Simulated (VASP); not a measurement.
Output of a VASP run:

File OSZICAR:
```
       N       E                     dE             d eps       ncg     rms          rms(c)
DAV:   1     0.238105569363E+03    0.23811E+03   -0.10236E+04  1368   0.115E+03
DAV:   2     0.180264839429E+02   -0.22008E+03   -0.21325E+03  1504   0.323E+02
DAV:   3    -0.952034487350E+01   -0.27547E+02   -0.26997E+02  1768   0.134E+02
DAV:   4    -0.108060714334E+02   -0.12857E+01   -0.12817E+01  1780   0.344E+01
DAV:   5    -0.108478269930E+02   -0.41756E-01   -0.41750E-01  1880   0.600E+00    0.601E+00
DAV:   6    -0.107388800747E+02    0.10895E+00   -0.15266E-01  1824   0.431E+00    0.382E+00
DAV:   7    -0.107321445695E+02    0.67355E-02   -0.55806E-02  1620   0.135E+00    0.234E+00
DAV:   8    -0.107321874637E+02   -0.42894E-04   -0.59293E-03  1888   0.676E-01    0.399E-01
DAV:   9    -0.107314498853E+02    0.73758E-03   -0.20628E-03  1820   0.527E-01    0.127E-01
DAV:  10    -0.107314729232E+02   -0.23038E-04   -0.39013E-04  1472   0.102E-01    0.599E-02
DAV:  11    -0.107314755249E+02   -0.26017E-05   -0.22348E-05  1872   0.481E-02    0.207E-02
DAV:  12    -0.107314772862E+02   -0.17613E-05   -0.40425E-06  1340   0.179E-02    0.103E-02
DAV:  13    -0.107314779194E+02   -0.63316E-06   -0.39063E-07   820   0.675E-03
   1 F= -.10731478E+02 E0= -.10731478E+02  d E =-.387630E-17  mag=     0.0000    -0.0000    -0.0000
       N       E                     dE             ncg
       N       E                     dE             ncg
       N       E                     dE             ncg
```

**OUTCAR**
```
------------------------ aborting loop because EDIFF is reached ----------------------------------------
  FORCE on cell =-STRESS in cart. coord.  units (eV):
  Direction    XX          YY          ZZ          XY          YZ          ZX
  --------------------------------------------------------------------------------------
  Total       -0.0052991     -0.0052991      0.0572894      0.0000000     -0.0000000      0.0000000
  in kB       -0.0718241     -0.0718241      0.7765086      0.0000000     -0.0000000      0.0000000
  external PRESSURE =       0.2109535 kB  Pullay stress =       0.0000000 kB
  volume of cell :      118.21
      direct lattice vectors                 reciprocal lattice vectors
     2.229627600  1.287275756  6.864093623     0.224252696  0.129472358  0.048561892
    -2.229627600  1.287275756  6.864093623    -0.224252696  0.129472358  0.048561892
     0.000000000 -2.574552411  6.864093612     0.000000000 -0.258944717  0.048561875
 POSITION                                       TOTAL-FORCE (eV/Angst)
 -----------------------------------------------------------------------------------
      0.00000      0.00000      0.00000         0.000000      0.000000     -0.000000
      0.00000     -0.00000     15.60160         0.000000     -0.000000      0.019867
      0.00000     -0.00000      4.99068         0.000000      0.000000     -0.019867
 -----------------------------------------------------------------------------------
    total drift:                               -0.000000      0.000000      0.000000
  FREE ENERGIE OF THE ION-ELECTRON SYSTEM (eV)
  ---------------------------------------------------
  free  energy   TOTEN  =       -10.7314779194 eV

  energy  without entropy=      -10.7314779194  energy(sigma->0) =      -10.73147792

 Ion:    1  E_soc:     -0.8428513

 Ion:    2  E_soc:     -0.2941925

 Ion:    3  E_soc:     -0.2941925
```
(Selected blocks of OUTCAR.)

### POSCAR
```
PbI2
1
    2.2296276001     1.2872757556     6.8640936228
   -2.2296276001     1.2872757556     6.8640936228
    0.0000000000    -2.5745524109     6.8640936115
Pb I
1 2
Direct
  1.0000000000   1.0000000000   0.0000000000
  0.7576433183   0.7576433183   0.7576433183
  0.2423566817   0.2423566817   0.2423566817
```

Problem. Write an INCAR and KPOINTS that could have produced this output.

Solution. One answer among several that fit: the input of the run itself, LDA (Ceperley-Alder, Perdew-Zunger) with spin-orbit coupling, plane waves, VASP's LDA PAW potentials (set 64).

**KPOINTS**
```
Automatic mesh
0
Gamma
5 5 5
0 0 0
```

**KPOINTS_OPT**
```
k-points along high-symmetry lines
7
Line-mode
Reciprocal
  0.000000   0.000000   0.000000 ! GAMMA
  0.500000   0.500000   0.500000 ! T

  0.500000   0.500000   0.500000 ! T
  0.811308   0.188692   0.500000 ! H_2

  0.500000  -0.188692   0.188692 ! H_0
  0.500000   0.000000   0.000000 ! L

  0.500000   0.000000   0.000000 ! L
  0.000000   0.000000   0.000000 ! GAMMA

  0.000000   0.000000   0.000000 ! GAMMA
  0.344346  -0.344346   0.000000 ! S_0

  0.655654   0.000000   0.344346 ! S_2
  0.500000   0.000000   0.500000 ! F

  0.500000   0.000000   0.500000 ! F
  0.000000   0.000000   0.000000 ! GAMMA
```

INCAR:
```
! general
SYSTEM     = PbI2
PREC       = Accurate
ENCUT      = 400   ! plane-wave cut-off (eV)
LREAL      = .False.
LASPH      = .True.

! electronic loop
EDIFF      = 1E-6   ! SCF stop (eV)
NELM       = 100   ! most electronic steps
ALGO       = Normal   ! blocked Davidson
LMAXMIX    = 4   ! l cut-off of mixed one-centre charges

! smearing
ISMEAR     = 0
SIGMA      = 0.05   ! width (eV)

! functional
GGA_COMPAT = .False.

! spin
MAGMOM     = 0 0 0 0 0 0 0 0 0
LSORBIT    = .True.

! output
LWAVE      = .False.
LCHARG     = .False.
```

POTCAR, in this order: Pb_d I (LDA.64 set). Program: vasp_ncl.

The structure comes from a computed database's PbI2 entry (R-3m); how it stands against other phases isn't given here. It was relaxed first, which changed the volume by -13 %.
